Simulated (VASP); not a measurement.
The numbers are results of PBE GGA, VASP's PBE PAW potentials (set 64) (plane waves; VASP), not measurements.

A VASP calculation is set up with these files.

**POSCAR**
```
C
2.4280030
  0.5138539779  -0.8578774408   0.0000000000
  0.5138539779   0.8578774408   0.0000000000
  0.0000000000   0.0000000000   2.7660686581
C
4
Cart
  0.0000000000   0.0000000000   0.6915171645
  0.0000000000   0.0000000000   2.0745514936
  0.5138539779   0.2859597189   0.6915171645
  0.5463439373  -0.2859597189   2.0745514936
```

KPOINTS:
```
kpoints
0
G
  13 13 4
```

### INCAR
```
SYSTEM = C
PREC = Accurate
ENCUT = 520
EDIFF = 1E-6
NELM = 100
ALGO = Normal
LREAL = .FALSE.
LASPH = .TRUE.
ISMEAR = 1
SIGMA = 0.1
GGA = PE
LWAVE = .FALSE.
LCHARG = .FALSE.
ISIF = 2
```

POTCAR, in this order: C (PBE.64 set). Program: vasp_std.

What will the output report for the number of irreducible k-points (NKPTS), number of bands (NBANDS), largest plane-wave count, number of space-group operations, FFT grid (NGX, NGY, NGZ)?

The number of irreducible k-points (NKPTS) comes out as 255 and the number of bands (NBANDS) comes out as 12. The largest plane-wave count is 961. The number of space-group operations is 2 and the FFT grid (NGX, NGY, NGZ) comes out as 18 × 18 × 50.

The compound is C in a distorted graphite structure: the cell is strained in the plane and one atom is moved off its site, which lowers the symmetry to Pm. The cell was not relaxed at this level.
